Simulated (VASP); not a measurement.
# GeCl2: band edges, masses and strain

The runs below take GeCl2 at its given cell and follow the band edges through several levels. The cell is generated by rule, not measured, and may not be a known phase.

Program: VASP 6.6.1. Level of theory: LDA; plane waves and PAW (Ge_d, Cl), in the first sound run; inputs show where later runs differ. Results are calculated unless marked as measured.

The structure was built from a prototype and need not be the compound's stable phase.

**1. Starting point**

It takes space group Fm-3m (No. 225, cubic). Conventional cell: a = 6.101 Å, b = 6.101 Å, c = 6.101 Å, α = 90.00°, β = 90.00°, γ = 90.00°. Ge has 8 Cl at 2.64 Å nearest. Nearest to Cl lie 4 Ge at 2.64 Å. Farther neighbours and most contacts between anions are not listed.

**2. Relaxation of the atoms**

The cell is kept as given; the atoms are relaxed first, so that no residual force shifts the band edges.

Input file INCAR:

```
SYSTEM = GeCl2
PREC = Accurate
ENCUT = 410
EDIFF = 1E-06
NELM = 100
ISMEAR = 0
SIGMA = 0.02
LREAL = .FALSE.
ALGO = Normal
GGA = CA
NBANDS = 20
LORBIT = 11
LWAVE = .FALSE.
LCHARG = .FALSE.
KPAR = 4
IBRION = 2
NSW = 40
ISIF = 2
EDIFFG = -0.005
```

Input file POSCAR:

```
GeCl2
1.0
    0.0000000000      3.0502600000      3.0502600000
    3.0502600000      0.0000000000      3.0502600000
    3.0502600000      3.0502600000      0.0000000000
Ge Cl
1 2
Direct
    0.0000000000      0.0000000000      0.0000000000
    0.2500000000      0.2500000000      0.2500000000
    0.7500000000      0.7500000000      0.7500000000
```

Input file KPOINTS:

```
Automatic mesh
0
Gamma
8 8 8
0 0 0
```

The projector-augmented-wave data sets are Ge_d and Cl (LDA family, release 64).

On the command line:

```bash
> mpirun -np 4 vasp_std
```

Output:

```text
[banner, memory and clock lines left out]
running    4 mpi-ranks, on    1 nodes
 distrk:  each k-point on    1 cores,    4 groups
 distr:  one band on    1 cores,    1 groups

 POSCAR found type information on POSCAR GeCl
 POSCAR found :  2 types and       3 ions
 LDA part: xc-table for (Slater(with rela. corr.)+CA(PZ))
 , standard interpolation
 POSCAR, INCAR and KPOINTS ok, starting setup
 FFT: planning ... GRIDC
 FFT: planning ... GRID_SOFT
 FFT: planning ... GRID
 WAVECAR not read
 entering main loop
       N       E                     dE             d eps       ncg     rms          rms(c)
DAV:   1     0.223509153132E+03    0.22351E+03   -0.12202E+04  1400   0.241E+03
DAV:   2     0.190107934804E+02   -0.20450E+03   -0.19479E+03  1296   0.612E+02
DAV:   3    -0.105174123900E+02   -0.29528E+02   -0.29005E+02  1352   0.133E+02
DAV:   4    -0.116937477462E+02   -0.11763E+01   -0.11747E+01  1384   0.293E+01
DAV:   5    -0.117221095935E+02   -0.28362E-01   -0.28360E-01  1432   0.485E+00    0.843E+00
DAV:   6    -0.114139722640E+02    0.30814E+00   -0.70938E-01  1700   0.608E+00    0.508E+00
DAV:   7    -0.113976804016E+02    0.16292E-01   -0.16738E-01  1356   0.225E+00    0.205E+00
DAV:   8    -0.113960528392E+02    0.16276E-02   -0.26837E-02  1536   0.174E+00    0.177E-01
DAV:   9    -0.113954848290E+02    0.56801E-03   -0.29075E-03  1824   0.635E-01    0.514E-02
DAV:  10    -0.113955051757E+02   -0.20347E-04   -0.14860E-04  1316   0.882E-02    0.314E-02
DAV:  11    -0.113955079361E+02   -0.27605E-05   -0.91420E-06  1272   0.269E-02    0.731E-03
DAV:  12    -0.113955077115E+02    0.22462E-06   -0.29865E-06  1208   0.288E-02
   1 F= -.11395508E+02 E0= -.11395508E+02  d E =-.113955E+02
 curvature:   0.00 expect dE= 0.000E+00 dE for cont linesearch  0.000E+00
 trial: gam= 0.00000 g(F)=  0.145E-45 g(S)=  0.000E+00 ort = 0.000E+00 (trialstep = 0.100E+01)
 search vector abs. value=  0.100E-09
 reached required accuracy - stopping structural energy minimisation
```

Elapsed: 7.4 s, on 4 MPI ranks of Intel Xeon Platinum 8488C (Sapphire Rapids), shared host; peak memory 0.56 GiB; 27 s of CPU time.

The logs omit lines about the potential files and the build; timing stands in the text.

Parts of OUTCAR (step 2):

```text
ion  position               nearest neighbor table
   1  0.000  0.000  0.000-   2 2.64   3 2.64   3 2.64   3 2.64   3 2.64   2 2.64   2 2.64   2 2.64

  LATTYP: Found a face centered cubic cell.
 ALAT       =     6.1005200000

 Subroutine GETGRP returns: Found 48 space group operations
 (whereof 48 operations were pure point group operations)

The static configuration has the point symmetry O_h .

 Found     29 irreducible k-points:

   k-points           NKPTS =     29   k-points in BZ     NKDIM =     29   number of bands    NBANDS=     20

   dimension x,y,z NGX =    28 NGY =   28 NGZ =   28
   dimension x,y,z NGXF=    56 NGYF=   56 NGZF=   56

   ENCUT  =  410.0 eV  30.13 Ry    5.49 a.u.   7.12  7.12  7.12*2*pi/ulx,y,z

   NELECT =      28.0000    total number of electrons

 k-points in reciprocal lattice and weights: Automatic mesh
   0.00000000  0.00000000  0.00000000       0.002
   0.12500000  0.00000000  0.00000000       0.016
   0.25000000  0.00000000  0.00000000       0.016
   0.37500000  0.00000000  0.00000000       0.016
   0.50000000  0.00000000  0.00000000       0.008
   0.12500000  0.12500000  0.00000000       0.012
   0.25000000  0.12500000  0.00000000       0.047
   0.37500000  0.12500000  0.00000000       0.047
   0.50000000  0.12500000  0.00000000       0.047
[...]
-0.37500000  0.50000000  0.12500000       0.023
  -0.25000000  0.50000000  0.25000000       0.012

 average (electrostatic) potential at core
       1 -75.1034       2 -94.4869       3 -94.4869

 E-fermi :   4.8268

 k-point     1 :       0.0000    0.0000    0.0000
  band No.  band energies     occupation
    ...
     10       0.4157      2.00000
     11       0.4157      2.00000
     12       2.1403      2.00000
     13       2.1403      2.00000
     14       2.1403      2.00000
     15       6.6131      0.00000
     16       6.6131      0.00000
     17       6.6131      0.00000
     18      11.6317      0.00000
     19      11.6317      0.00000
    ...

 k-point     2 :       0.1250    0.0000    0.0000
  band No.  band energies     occupation
    ...
     10       0.3873      2.00000
     11       0.3873      2.00000
     12       2.0199      2.00000
     13       2.0199      2.00000
     14       2.9885      2.00000
     15       6.8074      0.00000
     16       6.8454      0.00000
     17       6.8454      0.00000
     18      11.9963      0.00000
     19      11.9963      0.00000
    ...

 k-point     3 :       0.2500    0.0000    0.0000
  band No.  band energies     occupation
    ...
     10       0.3420      2.00000
     11       0.4468      2.00000
     12       1.7183      2.00000
     13       1.7183      2.00000
     14       3.9477      2.00000
     15       7.4999      0.00000
     16       7.4999      0.00000
     17       7.7348      0.00000
     18      12.9017      0.00000
     19      12.9017      0.00000
    ...

  Total        3.9793591      3.9793591      3.9793591     -0.0000000      0.0000000     -0.0000000
  in kB      112.3267367    112.3267367    112.3267367     -0.0000000      0.0000000     -0.0000000
  external PRESSURE =     112.3267367 kB  Pullay stress =       0.0000000 kB

  energy-cutoff  :      410.00
  volume of cell :       56.76
      direct lattice vectors                 reciprocal lattice vectors
     0.000000000  3.050260000  3.050260000    -0.163920453  0.163920453  0.163920453
     3.050260000  0.000000000  3.050260000     0.163920453 -0.163920453  0.163920453
     3.050260000  3.050260000  0.000000000     0.163920453  0.163920453 -0.163920453

 POSITION                                       TOTAL-FORCE (eV/Angst)
 -----------------------------------------------------------------------------------
      0.00000      0.00000      0.00000         0.000000     -0.000000      0.000000
      1.52513      1.52513      1.52513        -0.000000     -0.000000     -0.000000
      4.57539      4.57539      4.57539         0.000000      0.000000      0.000000
 -----------------------------------------------------------------------------------
    total drift:                               -0.000000     -0.000000      0.000000

  FREE ENERGIE OF THE ION-ELECTRON SYSTEM (eV)
  ---------------------------------------------------
  free  energy   TOTEN  =       -11.3955077115 eV

  energy  without entropy=      -11.3955077115  energy(sigma->0) =      -11.39550771

 reached required accuracy - stopping structural energy minimisation

 total charge
# of ion       s       p       d       tot
------------------------------------------
    1        1.451   0.565  10.055  12.071
    2        1.611   3.506   0.000   5.117
    3        1.611   3.506   0.000   5.117
--------------------------------------------------
tot          4.673   7.576  10.055  22.304

[... 3 further parts left out ...]
```

CONTCAR:

```
GeCl2
   1.00000000000000
     0.0000000000000000    3.0502600000000002    3.0502600000000002
     3.0502600000000002    0.0000000000000000    3.0502600000000002
     3.0502600000000002    3.0502600000000002    0.0000000000000000
  Ge              Cl
     1     2
Direct
     0.0000000000000000    0.0000000000000000    0.0000000000000000
     0.2500000000000000    0.2500000000000000    0.2500000000000000
     0.7500000000000000    0.7500000000000000    0.7500000000000000
```

The gap is read on the k-mesh alone, so it is an upper bound where the band edges lie off the mesh. The run keeps the 48 symmetry operations of its start, so it cannot find a distortion of lower symmetry.

The forces vanish from the start, and no atom moves.

Numbers from this step:

* SCF cycles: 12
* electrons: 28
* bands: 20
* irreducible k-points: 29
* symmetry operations: 48
* free energy (TOTEN): -11.40 eV
* Fermi energy: 4.827 eV
* pressure: 11.23 GPa
* metallic: no
* valence top at k: 0.5, 0, 0
* conduction bottom at k: 0.125, 0.125, 0
* least direct gap at k: 0.25, 0.125, 0
* gap on the k-mesh: 1.766 eV
* least direct gap on the k-mesh: 3.239 eV

**3. Bands on a dense mesh**

A dense even mesh and a path are solved together, since either alone can miss a band edge.

Edit INCAR of step 2 so:

```diff
@@ -10,3 +10,3 @@
 GGA = CA
-NBANDS = 20
+NBANDS = 27
 LORBIT = 11
@@ -15,5 +15,2 @@
 KPAR = 4
-IBRION = 2
-NSW = 40
 ISIF = 2
-EDIFFG = -0.005
```

POSCAR is that of step 2.

Input file KPOINTS:

```
Automatic mesh
0
Gamma
12 12 12
0 0 0
```

Input file KPOINTS_OPT:

```
Line mode
24
Line-mode
Reciprocal
  0.00000000   0.00000000   0.00000000 GAMMA
  0.50000000   0.00000000   0.50000000 X

  0.50000000   0.00000000   0.50000000 X
  0.50000000   0.25000000   0.75000000 W

  0.50000000   0.25000000   0.75000000 W
  0.37500000   0.37500000   0.75000000 K

  0.37500000   0.37500000   0.75000000 K
  0.00000000   0.00000000   0.00000000 GAMMA

  0.00000000   0.00000000   0.00000000 GAMMA
  0.50000000   0.50000000   0.50000000 L

  0.50000000   0.50000000   0.50000000 L
  0.62500000   0.25000000   0.62500000 U

  0.62500000   0.25000000   0.62500000 U
  0.50000000   0.25000000   0.75000000 W

  0.50000000   0.25000000   0.75000000 W
  0.50000000   0.50000000   0.50000000 L

  0.50000000   0.50000000   0.50000000 L
  0.37500000   0.37500000   0.75000000 K

  0.62500000   0.25000000   0.62500000 U
  0.50000000   0.00000000   0.50000000 X
```

On the command line:

```bash
> mpirun -np 4 vasp_std
```

Output:

```text
[... set-up lines as in an earlier step ...]
 entering main loop
       N       E                     dE             d eps       ncg     rms          rms(c)
DAV:   1     0.216083231496E+03    0.21608E+03   -0.10995E+04  5079   0.177E+03
DAV:   2     0.181910831482E+02   -0.19789E+03   -0.18204E+03  4320   0.521E+02
DAV:   3    -0.106937446123E+02   -0.28885E+02   -0.28498E+02  4654   0.102E+02
DAV:   4    -0.117039946858E+02   -0.10103E+01   -0.10089E+01  4755   0.208E+01
DAV:   5    -0.117225802109E+02   -0.18586E-01   -0.18581E-01  4876   0.318E+00    0.841E+00
DAV:   6    -0.114139451172E+02    0.30864E+00   -0.53340E-01  5637   0.452E+00    0.503E+00
DAV:   7    -0.113979700669E+02    0.15975E-01   -0.14438E-01  4966   0.169E+00    0.206E+00
DAV:   8    -0.113961385271E+02    0.18315E-02   -0.23142E-02  5432   0.128E+00    0.197E-01
DAV:   9    -0.113954495891E+02    0.68894E-03   -0.27613E-03  5789   0.503E-01    0.555E-02
DAV:  10    -0.113954701218E+02   -0.20533E-04   -0.15262E-04  4718   0.628E-02    0.307E-02
DAV:  11    -0.113954732845E+02   -0.31627E-05   -0.93205E-06  4463   0.305E-02    0.637E-03
DAV:  12    -0.113954733387E+02   -0.54149E-07   -0.14715E-06  3784   0.134E-02
   1 F= -.11395473E+02 E0= -.11395473E+02  d E =-.118249E-29
 Start KPOINTS_OPT (optional k-point list driver)
k-point batch [1-72\240]
       N       E                     dE             ncg
DAV:   1     0.391239803669E+03   -0.50726E+05     5122
DAV:   2    -0.141052874052E+05   -0.14497E+05     4385
DAV:   3    -0.162165671444E+05   -0.21113E+04     4622
DAV:   4    -0.162910439947E+05   -0.74477E+02     4613
DAV:   5    -0.162924250509E+05   -0.13811E+01     4753
DAV:   6    -0.162924637418E+05   -0.38691E-01     4690
DAV:   7    -0.162924651274E+05   -0.13856E-02     4852
DAV:   8    -0.162924651823E+05   -0.54903E-04     4657
DAV:   9    -0.162924651842E+05   -0.18998E-05     3023
DAV:  10    -0.162924651845E+05   -0.36323E-06     2689
[...]
k-point batch [217-240\240]
       N       E                     dE             ncg
DAV:   1     0.373636620427E+05   -0.20431E+05     1699
DAV:   2     0.324533268416E+05   -0.49103E+04     1538
DAV:   3     0.317531665341E+05   -0.70016E+03     1483
DAV:   4     0.317280443561E+05   -0.25122E+02     1518
DAV:   5     0.317275793428E+05   -0.46501E+00     1537
DAV:   6     0.317275665072E+05   -0.12836E-01     1539
DAV:   7     0.317275660456E+05   -0.46160E-03     1561
DAV:   8     0.317275660268E+05   -0.18801E-04     1493
DAV:   9     0.317275660261E+05   -0.66348E-06      929
```

Wall time 57 s (4 MPI ranks); peak memory 0.87 GiB.

Parts of OUTCAR (step 3):

```text
The static configuration has the point symmetry O_h .

 Found     72 irreducible k-points:

   k-points           NKPTS =     72   k-points in BZ     NKDIM =     72   number of bands    NBANDS=     27

   NELECT =      28.0000    total number of electrons

 E-fermi :   4.7928

 k-point     1 :       0.0000    0.0000    0.0000
  band No.  band energies     occupation
    ...
     10       0.4158      2.00000
     11       0.4158      2.00000
     12       2.1404      2.00000
     13       2.1404      2.00000
     14       2.1404      2.00000
     15       6.6131      0.00000
     16       6.6131      0.00000
     17       6.6131      0.00000
     18      11.6317      0.00000
     19      11.6317      0.00000
    ...

 k-point     2 :       0.0833    0.0000    0.0000
  band No.  band energies     occupation
    ...
     10       0.4021      2.00000
     11       0.4021      2.00000
     12       2.0857      2.00000
     13       2.0857      2.00000
     14       2.6014      2.00000
     15       6.6877      0.00000
     16       6.7168      0.00000
     17       6.7168      0.00000
     18      11.7978      0.00000
     19      11.7978      0.00000
    ...

  Total        3.9821587      3.9821587      3.9821587      0.0000000      0.0000000      0.0000000
  in kB      112.4057626    112.4057626    112.4057626      0.0000000      0.0000000      0.0000000
  external PRESSURE =     112.4057626 kB  Pullay stress =       0.0000000 kB

 POSITION                                       TOTAL-FORCE (eV/Angst)
 -----------------------------------------------------------------------------------
      0.00000      0.00000      0.00000        -0.000000      0.000000     -0.000000
      1.52513      1.52513      1.52513        -0.000000     -0.000000     -0.000000
      4.57539      4.57539      4.57539         0.000000      0.000000      0.000000
 -----------------------------------------------------------------------------------
    total drift:                               -0.000000     -0.000000      0.000000

  FREE ENERGIE OF THE ION-ELECTRON SYSTEM (eV)
  ---------------------------------------------------
  free  energy   TOTEN  =       -11.3954733387 eV

  energy  without entropy=      -11.3954733387  energy(sigma->0) =      -11.39547334

[... 7 parts as in an earlier step ...]

[... 6 further parts left out ...]
```

Numbers from this step:

```
bands                             : 27
irreducible k-points              : 72
Fermi energy                      : 4.793 eV
pressure                          : 11.24 GPa
least gap on mesh and path        : 1.714 eV
least direct gap on mesh and path : 3.278 eV
conduction bottom at k            : 0.1739, 0, 0.1739
least direct gap at k             : 0.25, 0.1667, 0
```

The electronic bands at the labelled points (eV, zero at the valence-band top; v1 is the highest filled band, c1 the lowest empty one):

```tsv
point	v4	v3	v2	v1	c1	c2	c3	c4
Γ	-4.22	-2.50	-2.50	-2.50	1.97	1.97	1.97	6.99
0.48 of the way	-2.82	-1.85	-1.85	-1.76	1.80	3.69	3.69	7.73
X	-2.00	-1.27	-1.27	-0.77	2.89	5.61	5.61	6.92
0.48 of the way	-2.22	-1.59	-1.22	-0.84	3.58	4.74	5.39	7.47
W	-4.01	-1.09	-1.09	-0.98	3.94	4.67	4.67	7.86
0.48 of the way	-3.17	-1.35	-1.14	-0.95	4.18	4.34	4.95	7.50
K	-2.45	-1.88	-1.19	-0.93	4.22	4.60	4.90	7.08
0.48 of the way	-3.94	-3.46	-1.67	-0.79	2.90	3.37	4.10	7.65
Γ	-4.22	-2.50	-2.50	-2.50	1.97	1.97	1.97	6.99
0.48 of the way	-4.20	-2.89	-2.89	-0.75	2.79	2.79	2.98	8.17
L	-4.14	-3.39	-3.39	0.00	4.17	4.17	5.47	7.86
0.52 of the way	-3.49	-2.60	-1.87	-0.47	4.28	4.35	5.14	6.83
U	-2.45	-1.88	-1.19	-0.93	4.22	4.60	4.90	7.08
0.52 of the way	-3.17	-1.35	-1.14	-0.95	4.18	4.34	4.95	7.50
W	-4.01	-1.09	-1.09	-0.98	3.94	4.67	4.67	7.86
0.52 of the way	-4.13	-2.21	-1.89	-0.51	4.20	4.40	5.11	6.91
L	-4.14	-3.39	-3.39	0.00	4.17	4.17	5.47	7.86
0.52 of the way	-3.49	-2.60	-1.87	-0.47	4.28	4.35	5.14	6.83
K	-2.45	-1.88	-1.19	-0.93	4.22	4.60	4.90	7.08
jump to U	-2.45	-1.88	-1.19	-0.93	4.22	4.60	4.90	7.08
0.48 of the way	-1.73	-1.69	-1.46	-0.82	3.37	5.11	5.40	7.23
X	-2.00	-1.27	-1.27	-0.77	2.89	5.61	5.61	6.92
```

Of the projections kept (Ge, Cl), the largest for each band there; the rest of the weight can lie on other orbitals:

```tsv
point	v4	v3	v2	v1	c1	c2	c3	c4
Γ	Cl 0.96	Cl 0.82	Cl 0.82	Cl 0.82	Ge 0.68	Ge 0.68	Ge 0.68	Ge 1.00
X	Cl 0.52	Cl 0.98	Cl 0.98	Cl 1.00	Ge 0.77	Ge 0.71	Ge 0.71	Cl 0.68
W	Cl 0.87	Cl 0.59	Cl 0.98	Cl 1.00	Ge 0.94	Ge 0.65	Ge 0.65	Cl 0.62
K	Cl 0.89	Cl 0.97	Cl 0.59	Cl 0.99	Ge 0.61	Ge 0.80	Ge 0.73	Cl 0.67
Γ	Cl 0.96	Cl 0.82	Cl 0.82	Cl 0.82	Ge 0.68	Ge 0.68	Ge 0.68	Ge 1.00
L	Cl 0.90	Cl 0.96	Cl 0.96	Cl 0.70	Ge 0.66	Ge 0.66	Ge 0.55	Ge 0.83
```

At this level the gap is 1.71 eV. At 11.2 GPa the cell is away from the equilibrium volume of this level: left free, it would expand.

(Continued in part 2 of 8.)

[Lines on the potential files, build, host, timing and source positions are cut from VASP's logs without a mark.]

[Logs are printed without paths, hosts, clocks, repeated set-up lines and the standing remarks that a program may print on its own settings, such as how far it seeks lower states.]

[Hosts, paths, dates, database ids (printed as entryN), source tags and the programs' standing remarks are cut or masked in the printed files.]

[In band tables of VASP the shares of atoms and orbitals are scaled to a sum of 1 inside the atoms' spheres.]
